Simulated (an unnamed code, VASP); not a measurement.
# Cross-check of Sn2C between VASP and the unnamed code

Aim: how closely do two programs agree when they are given the same cell, functional and k mesh? The cell is generated by rule, not measured, and may not be a known phase. The cell is taken from a series of runs on this material, whose earlier steps may have relaxed, scaled, displaced or heated it; both programs get it as it stands.

Main program and level: unnamed code; plane waves, with VASP 6.6.1 beside it; PBEsol.

The structure was built from a prototype and need not be the compound's stable phase.

## Step 1: The starting structure

The structure is cubic, space group Pn-3m (No. 224). Conventional cell: a = 5.021 Å, b = 5.021 Å, c = 5.021 Å, α = 90.00°, β = 90.00°, γ = 90.00°. Nearest to C lie 4 Sn at 2.17 Å. Nearest to Sn lie 2 C at 2.17 Å. Farther neighbours are not listed.

## Step 2: VASP: zone-centre phonons, PBEsol

Second derivatives magnify differences that forces hide, and they need a tight electronic threshold.

Lines of VASP's logs that name or quote its potential files are left out.

Input file INCAR:

```
SYSTEM = Sn2C
PREC = Accurate
ENCUT = 600
EDIFF = 1E-08
NELM = 120
ISMEAR = 1
SIGMA = 0.2
LREAL = .FALSE.
ALGO = Normal
GGA = PS
NBANDS = 39
LORBIT = 11
LWAVE = .FALSE.
LCHARG = .FALSE.
ISIF = 2
IBRION = 8
LASPH = .TRUE.
GGA_COMPAT = .FALSE.
KPAR = 2
```

Input file POSCAR:

```
Sn2C
1.0
    5.0213021337      0.0000000000      0.0000000000
    0.0000000000      5.0213021337      0.0000000000
    0.0000000000      0.0000000000      5.0213021337
C Sn
2 4
Direct
    0.0000000000      0.0000000000      0.0000000000
    0.5000000000      0.5000000000      0.5000000000
    0.2500000000      0.2500000000      0.2500000000
    0.7500000000      0.7500000000      0.2500000000
    0.7500000000      0.2500000000      0.7500000000
    0.2500000000      0.7500000000      0.7500000000
```

Input file KPOINTS:

```
Automatic mesh
0
Gamma
8 8 8
0 0 0
```

The projector-augmented-wave data sets are C and Sn_d (PBE family, release 64).

The run is started by

```sh
> mpirun -np 2 vasp_std
```

Numbers of over 12 decimals in the logs are rounded to 6 here.

Log:

```text
[banner, memory and clock lines left out]
running    2 mpi-ranks, on    1 nodes
 distrk:  each k-point on    1 cores,    2 groups
 distr:  one band on    1 cores,    1 groups

 POSCAR found type information on POSCAR C Sn
 POSCAR found :  2 types and       6 ions
|                                                                             |
|               ----> ADVICE to this user running VASP <----                  |
|                                                                             |
|     You enforced a specific xc type in the INCAR file but a different       |
|     [... a line on the potential file left out ...]
|     I HOPE YOU KNOW WHAT YOU ARE DOING!                                     |
|                                                                             |

 LDA part: xc-table for (Slater+PW92), standard interpolation
 POSCAR, INCAR and KPOINTS ok, starting setup
 FFT: planning ... GRIDC
 FFT: planning ... GRID_SOFT
 FFT: planning ... GRID
 WAVECAR not read
 entering main loop
       N       E                     dE             d eps       ncg     rms          rms(c)
DAV:   1     0.710838061741E+03    0.71084E+03   -0.34165E+04  2814   0.275E+03
DAV:   2     0.796989600961E+02   -0.63114E+03   -0.61608E+03  2730   0.687E+02
DAV:   3    -0.245363631852E+02   -0.10424E+03   -0.10046E+03  3091   0.223E+02
DAV:   4    -0.320710886891E+02   -0.75347E+01   -0.73250E+01  3223   0.588E+01
DAV:   5    -0.323871051268E+02   -0.31602E+00   -0.31568E+00  3275   0.117E+01    0.997E+00
DAV:   6    -0.291446311055E+02    0.32425E+01   -0.13709E+01  3677   0.207E+01    0.390E+00
DAV:   7    -0.291912877857E+02   -0.46657E-01   -0.21134E+00  2821   0.609E+00    0.248E+00
DAV:   8    -0.291871555751E+02    0.41322E-02   -0.63016E-01  3976   0.308E+00    0.932E-01
DAV:   9    -0.291554649381E+02    0.31691E-01   -0.10326E-01  3289   0.166E+00    0.231E-01
DAV:  10    -0.291566312475E+02   -0.11663E-02   -0.20224E-02  3072   0.660E-01    0.695E-02
DAV:  11    -0.291566738131E+02   -0.42566E-04   -0.83790E-04  3863   0.138E-01    0.362E-02
DAV:  12    -0.291566782372E+02   -0.44242E-05   -0.26255E-05  3216   0.323E-02    0.281E-02
DAV:  13    -0.291566644215E+02    0.13816E-04   -0.26399E-05  3410   0.266E-02    0.688E-03
DAV:  14    -0.291566641227E+02    0.29875E-06   -0.47307E-06  3120   0.848E-03    0.415E-03
DAV:  15    -0.291566640996E+02    0.23131E-07   -0.22526E-07  3314   0.264E-03    0.379E-03
DAV:  16    -0.291566641921E+02   -0.92490E-07   -0.17917E-07  2911   0.258E-03    0.204E-03
DAV:  17    -0.291566641222E+02    0.69868E-07   -0.23577E-07  2661   0.201E-03    0.541E-04
DAV:  18    -0.291566641334E+02   -0.11155E-07   -0.60128E-08  2514   0.117E-03    0.342E-04
DAV:  19    -0.291566641398E+02   -0.64429E-08   -0.18247E-09  1827   0.325E-04
   1 F= -.29156664E+02 E0= -.29153664E+02  d E =-.899924E-02
 Linear response reoptimize wavefunctions to high precision
DAV:   1    -0.291566641388E+02    0.10477E-08   -0.16460E-09  1757   0.304E-04
DAV:   2    -0.291566641389E+02   -0.10004E-09   -0.71177E-10  1701   0.188E-04
DAV:   3    -0.291566641389E+02   -0.10004E-10   -0.20027E-10  1701   0.116E-04
 Linear response DOF=           2
 Linear response progress:
  Degree of freedom:   1/  2
       N       E                     dE             d eps       ncg     rms          rms(c)
RMM:   1    -0.129245912928E+00   -0.12925E+00   -0.22455E-02 16665   0.164E+00
RMM:   2    -0.116310109068E+00    0.12936E-01   -0.11173E-02 12157   0.595E-01    0.109E-01
RMM:   3    -0.116626930132E+00   -0.31682E-03   -0.17780E-03 13585   0.185E-01    0.574E-02
RMM:   4    -0.116986437285E+00   -0.35951E-03   -0.35186E-04 14073   0.756E-02    0.160E-02
RMM:   5    -0.116999650594E+00   -0.13213E-04   -0.69667E-05 14058   0.261E-02    0.618E-03
RMM:   6    -0.117008696085E+00   -0.90455E-05   -0.11998E-05 15190   0.874E-03    0.144E-03
RMM:   7    -0.117006792319E+00    0.19038E-05   -0.20164E-06 15345   0.210E-03    0.563E-04
RMM:   8    -0.117007456952E+00   -0.66463E-06   -0.73367E-07 14926   0.732E-04    0.224E-04
RMM:   9    -0.117007951897E+00   -0.49495E-06   -0.26897E-07 15580   0.265E-04    0.940E-05
RMM:  10    -0.117008261052E+00   -0.30915E-06   -0.49307E-08 13910   0.136E-04    0.204E-05
RMM:  11    -0.117008231404E+00    0.29648E-07    0.64828E-08 15914   0.729E-05    0.605E-06
RMM:  12    -0.117008226994E+00    0.44102E-08   -0.20459E-08 15603   0.419E-05    0.207E-06
 first order change of Fermi-energy  -0.32597E-04
 force on displaced ion       1 direction 1 :  -7.451  -0.000   0.000
 Linear response progress:
  Degree of freedom:   2/  2
       N       E                     dE             d eps       ncg     rms          rms(c)
RMM:   1    -0.217155035952E+00   -0.21716E+00    0.80343E-01 15207   0.886E+00
RMM:   2    -0.223656903523E+00   -0.65019E-02   -0.20428E-02 20252   0.864E-01    0.101E-01
RMM:   3    -0.223786099766E+00   -0.12920E-03   -0.24879E-03 21238   0.257E-01    0.603E-02
RMM:   4    -0.223670148232E+00    0.11595E-03   -0.37226E-04 21854   0.918E-02    0.285E-02
RMM:   5    -0.223652276964E+00    0.17871E-04   -0.11817E-04 21410   0.347E-02    0.105E-02
RMM:   6    -0.223626897898E+00    0.25379E-04   -0.44735E-05 22252   0.127E-02    0.276E-03
RMM:   7    -0.223618753282E+00    0.81446E-05   -0.21308E-05 22784   0.432E-03    0.975E-04
RMM:   8    -0.223614797973E+00    0.39553E-05   -0.12563E-05 22776   0.179E-03    0.248E-04
RMM:   9    -0.223614120117E+00    0.67786E-06   -0.71128E-06 21686   0.790E-04    0.683E-05
RMM:  10    -0.223613133758E+00    0.98636E-06   -0.38360E-06 23316   0.424E-04    0.416E-05
RMM:  11    -0.223612760073E+00    0.37369E-06   -0.31857E-06 23308   0.258E-04    0.241E-05
RMM:  12    -0.223612010382E+00    0.74969E-06   -0.17816E-06 22923   0.189E-04    0.125E-05
RMM:  13    -0.223612191679E+00   -0.18130E-06   -0.15296E-06 22332   0.130E-04    0.756E-06
RMM:  14    -0.223612073407E+00    0.11827E-06   -0.98311E-07 23826   0.955E-05    0.636E-06
RMM:  15    -0.223611976327E+00    0.97080E-07   -0.78795E-07 23682   0.797E-05    0.309E-06
RMM:  16    -0.223611842227E+00    0.13410E-06   -0.42187E-07 23967   0.704E-05    0.190E-06
RMM:  17    -0.223611863775E+00   -0.21548E-07   -0.31606E-07 21931   0.608E-05    0.101E-06
RMM:  18    -0.223611843220E+00    0.20555E-07   -0.13849E-07 18088   0.550E-05    0.122E-06
RMM:  19    -0.223611855441E+00   -0.12221E-07   -0.93021E-08 20777   0.527E-05    0.237E-06
RMM:  20    -0.223611803335E+00    0.52106E-07   -0.10680E-08 22059   0.516E-05    0.339E-07
RMM:  21    -0.223611786191E+00    0.17144E-07    0.47449E-09 22341   0.494E-05    0.405E-07
RMM:  22    -0.223611775127E+00    0.11064E-07    0.44802E-08 18797   0.480E-05    0.659E-07
RMM:  23    -0.223611779430E+00   -0.43035E-08    0.52594E-08 13421   0.471E-05    0.340E-07
 first order change of Fermi-energy   0.11366E-03
 force on displaced ion       3 direction 1 :  -4.980  -6.804  -6.804
 Linear response finished
```

From OUTCAR (step 2):

```text
ion  position               nearest neighbor table
   1  0.000  0.000  0.000-   3 2.17   4 2.17   5 2.17   6 2.17
   2  0.500  0.500  0.500-   3 2.17   4 2.17   5 2.17   6 2.17
   3  0.250  0.250  0.250-   1 2.17   2 2.17   4 3.55   5 3.55   6 3.55   5 3.55   6 3.55   4 3.55
                             6 3.55   6 3.55   4 3.55   5 3.55   5 3.55   4 3.55
   4  0.750  0.750  0.250-   1 2.17   2 2.17   3 3.55   5 3.55   6 3.55   5 3.55   6 3.55   3 3.55
                             5 3.55   5 3.55   3 3.55   6 3.55   6 3.55   3 3.55
   5  0.750  0.250  0.750-   1 2.17   2 2.17   3 3.55   4 3.55   6 3.55   3 3.55   4 3.55   4 3.55
                             6 3.55   4 3.55   3 3.55   6 3.55   3 3.55   6 3.55
   6  0.250  0.750  0.750-   1 2.17   2 2.17   3 3.55   4 3.55   5 3.55   3 3.55   4 3.55   3 3.55
                             5 3.55   3 3.55   4 3.55   5 3.55   4 3.55   5 3.55

  LATTYP: Found a simple cubic cell.
 ALAT       =     5.0213021337

 Subroutine GETGRP returns: Found 48 space group operations
 (whereof 24 operations were pure point group operations)

The static configuration has the point symmetry T_d .
 The point group associated with its full space group is O_h .

 Found     35 irreducible k-points:

   k-points           NKPTS =     35   k-points in BZ     NKDIM =     35   number of bands    NBANDS=     39

   dimension x,y,z NGX =    40 NGY =   40 NGZ =   40
   dimension x,y,z NGXF=    80 NGYF=   80 NGZF=   80

   ENCUT  =  600.0 eV  44.10 Ry    6.64 a.u.  10.03 10.03 10.03*2*pi/ulx,y,z

   NELECT =      64.0000    total number of electrons

 k-points in reciprocal lattice and weights: Automatic mesh
   0.00000000  0.00000000  0.00000000       0.002
   0.12500000  0.00000000  0.00000000       0.012
   0.25000000  0.00000000  0.00000000       0.012
   0.37500000  0.00000000  0.00000000       0.012
   0.50000000  0.00000000  0.00000000       0.006
   0.12500000  0.12500000  0.00000000       0.023
   0.25000000  0.12500000  0.00000000       0.047
   0.37500000  0.12500000  0.00000000       0.047
   0.50000000  0.12500000  0.00000000       0.023
[...]
0.50000000  0.50000000  0.37500000       0.012
   0.50000000  0.50000000  0.50000000       0.002

 average (electrostatic) potential at core
       1 -48.3332       2 -48.3332       3 -99.4549       4 -99.4549       5 -99.4549
       6 -99.4549

 Eigenvectors and eigenvalues of the dynamical matrix
 ----------------------------------------------------

   1 f  =   14.967312 THz    94.042396 2PiTHz  499.255797 cm-1    61.899802 meV
             X         Y         Z           dx          dy          dz
      0.000000  0.000000  0.000000    -0.390369    0.409768    0.313116
      2.510651  2.510651  2.510651    -0.390369    0.409768    0.313116
      1.255326  1.255326  1.255326    -0.075342   -0.050495   -0.053497
      3.765977  3.765977  1.255326     0.043721    0.068568   -0.046120
      3.765977  1.255326  3.765977     0.080473   -0.079871    0.102319
      1.255326  3.765977  3.765977     0.199536   -0.198934   -0.201935

   2 f  =   14.967312 THz    94.042396 2PiTHz  499.255797 cm-1    61.899802 meV
             X         Y         Z           dx          dy          dz
      0.000000  0.000000  0.000000     0.513831    0.342499    0.192385
      2.510651  2.510651  2.510651     0.513831    0.342499    0.192385
      1.255326  1.255326  1.255326    -0.183432   -0.188752   -0.193414
      3.765977  3.765977  1.255326    -0.110277   -0.115598    0.132208
      3.765977  1.255326  3.765977    -0.053196    0.079788   -0.063178
      1.255326  3.765977  3.765977     0.019959    0.006633    0.001972

   3 f  =   14.967312 THz    94.042396 2PiTHz  499.255797 cm-1    61.899802 meV
             X         Y         Z           dx          dy          dz
      0.000000  0.000000  0.000000     0.043923   -0.364862    0.532247
      2.510651  2.510651  2.510651     0.043923   -0.364862    0.532247
      1.255326  1.255326  1.255326    -0.038811   -0.051505   -0.023647
      3.765977  3.765977  1.255326     0.163577    0.150883   -0.145685
      3.765977  1.255326  3.765977    -0.177551    0.167585   -0.162387
      1.255326  3.765977  3.765977     0.024837   -0.034803   -0.006945

   4 f  =   10.757860 THz    67.593626 2PiTHz  358.843573 cm-1    44.490913 meV
             X         Y         Z           dx          dy          dz
      0.000000  0.000000  0.000000     0.334285    0.545651    0.300862
      2.510651  2.510651  2.510651    -0.334285   -0.545651   -0.300862
      1.255326  1.255326  1.255326     0.000000    0.000000    0.000000
      3.765977  3.765977  1.255326    -0.000000    0.000000    0.000000
      3.765977  1.255326  3.765977    -0.000000    0.000000   -0.000000
      1.255326  3.765977  3.765977     0.000000    0.000000    0.000000

   5 f  =   10.757860 THz    67.593626 2PiTHz  358.843573 cm-1    44.490913 meV
             X         Y         Z           dx          dy          dz
      0.000000  0.000000  0.000000    -0.599777    0.374316   -0.012462
      2.510651  2.510651  2.510651     0.599777   -0.374316    0.012462
      1.255326  1.255326  1.255326    -0.000000    0.000000    0.000000
      3.765977  3.765977  1.255326    -0.000000    0.000000   -0.000000
      3.765977  1.255326  3.765977    -0.000000    0.000000   -0.000000
      1.255326  3.765977  3.765977    -0.000000   -0.000000   -0.000000

   6 f  =   10.757860 THz    67.593626 2PiTHz  358.843573 cm-1    44.490913 meV
             X         Y         Z           dx          dy          dz
      0.000000  0.000000  0.000000    -0.168881   -0.249304    0.639786
      2.510651  2.510651  2.510651     0.168881    0.249304   -0.639786
      1.255326  1.255326  1.255326    -0.000000   -0.000000    0.000000
      3.765977  3.765977  1.255326    -0.000000    0.000000   -0.000000
      3.765977  1.255326  3.765977     0.000000    0.000000    0.000000
      1.255326  3.765977  3.765977    -0.000000   -0.000000    0.000000

   7 f  =    6.586672 THz    41.385279 2PiTHz  219.707720 cm-1    27.240273 meV
             X         Y         Z           dx          dy          dz
      0.000000  0.000000  0.000000     0.000000    0.000000   -0.000000
      2.510651  2.510651  2.510651     0.000000   -0.000000   -0.000000
      1.255326  1.255326  1.255326    -0.288675   -0.288675   -0.288675
      3.765977  3.765977  1.255326     0.288675    0.288675   -0.288675
      3.765977  1.255326  3.765977     0.288675   -0.288675    0.288675
      1.255326  3.765977  3.765977    -0.288675    0.288675    0.288675

   8 f  =    0.643366 THz     4.042386 2PiTHz   21.460369 cm-1     2.660745 meV
             X         Y         Z           dx          dy          dz
      0.000000  0.000000  0.000000    -0.164314    0.159313   -0.076037
      2.510651  2.510651  2.510651    -0.164314    0.159313   -0.076037
      1.255326  1.255326  1.255326     0.137837   -0.353014    0.003946
      3.765977  3.765977  1.255326     0.346852   -0.143998    0.017692
      3.765977  1.255326  3.765977    -0.300095    0.307679   -0.433986
      1.255326  3.765977  3.765977    -0.091079    0.098664    0.455623

   9 f  =    0.643366 THz     4.042386 2PiTHz   21.460369 cm-1     2.660745 meV
             X         Y         Z           dx          dy          dz
      0.000000  0.000000  0.000000     0.044865   -0.062779   -0.228488
      2.510651  2.510651  2.510651     0.044865   -0.062779   -0.228488
      1.255326  1.255326  1.255326    -0.406713   -0.243446    0.007889
      3.765977  3.765977  1.255326     0.221374    0.384640    0.057131
      3.765977  1.255326  3.765977    -0.234141    0.261311    0.180461
      1.255326  3.765977  3.765977     0.393946   -0.366776   -0.115441

  10 f  =    0.643366 THz     4.042386 2PiTHz   21.460369 cm-1     2.660745 meV
             X         Y         Z           dx          dy          dz
      0.000000  0.000000  0.000000     0.170732    0.169821   -0.013135
      2.510651  2.510651  2.510651     0.170732    0.169821   -0.013135
      1.255326  1.255326  1.255326     0.191063    0.192444    0.469938
      3.765977  3.765977  1.255326     0.227171    0.228551   -0.466200
      3.765977  1.255326  3.765977    -0.275755   -0.240769    0.003120
      1.255326  3.765977  3.765977    -0.239647   -0.276876    0.000618

  11 f/i=    0.005105 THz     0.032077 2PiTHz    0.170293 cm-1     0.021114 meV
             X         Y         Z           dx          dy          dz
      0.000000  0.000000  0.000000     0.010136    0.152770   -0.007582
      2.510651  2.510651  2.510651     0.010136    0.152770   -0.007582
      1.255326  1.255326  1.255326     0.029794    0.486385   -0.026923
      3.765977  3.765977  1.255326     0.029535    0.486126   -0.021357
      3.765977  1.255326  3.765977     0.035014    0.486472   -0.021703
      1.255326  3.765977  3.765977     0.034755    0.486731   -0.026577

  12 f/i=    0.005105 THz     0.032077 2PiTHz    0.170293 cm-1     0.021114 meV
             X         Y         Z           dx          dy          dz
      0.000000  0.000000  0.000000    -0.002546   -0.007429   -0.153093
      2.510651  2.510651  2.510651    -0.002546   -0.007429   -0.153093
      1.255326  1.255326  1.255326    -0.005363   -0.020994   -0.487284
      3.765977  3.765977  1.255326    -0.010594   -0.026225   -0.487625
      3.765977  1.255326  3.765977    -0.005617   -0.026312   -0.487538
      1.255326  3.765977  3.765977    -0.010848   -0.021081   -0.487371

  13 f/i=    0.005105 THz     0.032077 2PiTHz    0.170293 cm-1     0.021114 meV
             X         Y         Z           dx          dy          dz
      0.000000  0.000000  0.000000     0.152937   -0.010249   -0.002046
      2.510651  2.510651  2.510651     0.152937   -0.010249   -0.002046
      1.255326  1.255326  1.255326     0.487169   -0.035211   -0.008951
      3.765977  3.765977  1.255326     0.487100   -0.035281   -0.004076
      3.765977  1.255326  3.765977     0.486819   -0.030055   -0.009302
      1.255326  3.765977  3.765977     0.486749   -0.029985   -0.003725
    [... 43 further lines ...]
      3.765977  1.255326  3.765977     0.301899   -0.182491   -0.484390
      1.255326  3.765977  3.765977     0.138178   -0.346213    0.484390

 ELASTIC MODULI CONTR FROM IONIC RELAXATION (kBar)
 Direction    XX          YY          ZZ          XY          YZ          ZX
 --------------------------------------------------------------------------------
 XX          -0.0000     -0.0000     -0.0000      0.0000     -0.0000     -0.0000
 YY          -0.0000     -0.0000     -0.0000      0.0000      0.0000      0.0000
 ZZ          -0.0000     -0.0000     -0.0000      0.0000      0.0000     -0.0000
 XY           0.0000      0.0000      0.0000   -130.1348      0.0000     -0.0000
 YZ           0.0000      0.0000      0.0000      0.0000   -130.1348     -0.0000
 ZX          -0.0000     -0.0000     -0.0000     -0.0000     -0.0000   -130.1348
 --------------------------------------------------------------------------------
```

(Continued in part 2 of 2.)

[Lines on the potential files, build, host, timing and source positions are cut from VASP's logs without a mark.]

[Logs are printed without paths, hosts, clocks, repeated set-up lines and the standing remarks that a program may print on its own settings, such as how far it seeks lower states.]

[Hosts, paths, dates, database ids (printed as entryN), source tags and the programs' standing remarks are cut or masked in the printed files.]

[VASP runs that did not converge can be left out without a line of their own.]
